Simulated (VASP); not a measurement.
These are PBE GGA, VASP's PBE PAW potentials (set 64) (plane waves; VASP 6.6.1) values and carry that method's errors.

The input files of a VASP run:

File POSCAR:
```
SrF2
1
   -0.0000000000     2.9336871873     2.9336871873
    2.9336871873    -0.0000000000     2.9336871873
    2.9336871873     2.9336871873    -0.0000000000
Sr F
1 2
Direct
  0.0000000000   0.0000000000   0.0000000000
  0.2500000000   0.2500000000   0.2500000000
  0.7500000000   0.7500000000   0.7500000000
```

### INCAR
```
SYSTEM  =  SrF2
PREC  =  Normal; ENCUT  =  450; LREAL  =  .FALSE.
LASPH  =  .TRUE.
EDIFF  =  1E-5; NELM  =  100; NELMIN  =  4
ALGO  =  Fast; LMAXMIX  =  4
ISMEAR  =  0; SIGMA  =  0.05
GGA  =  PE
IBRION  =  2; NSW  =  20; ISIF  =  2
EDIFFG  =  -0.03
LWAVE  =  .FALSE.; LCHARG  =  .FALSE.
```

### KPOINTS
```
Regular mesh
0
Gamma
  9 9 9
0 0 0
```

POTCAR, in this order: Sr_sv F (PBE.64 set). Program: vasp_std.

What will the output report for the number of irreducible k-points (NKPTS), largest plane-wave count, number of space-group operations, FFT grid (NGX, NGY, NGZ)?

- number of irreducible k-points (NKPTS) = 35
- largest plane-wave count = 1113
- number of space-group operations = 48
- FFT grid (NGX, NGY, NGZ) = 24 × 24 × 24

The compound is SrF2 in the fluorite structure. It was relaxed first.
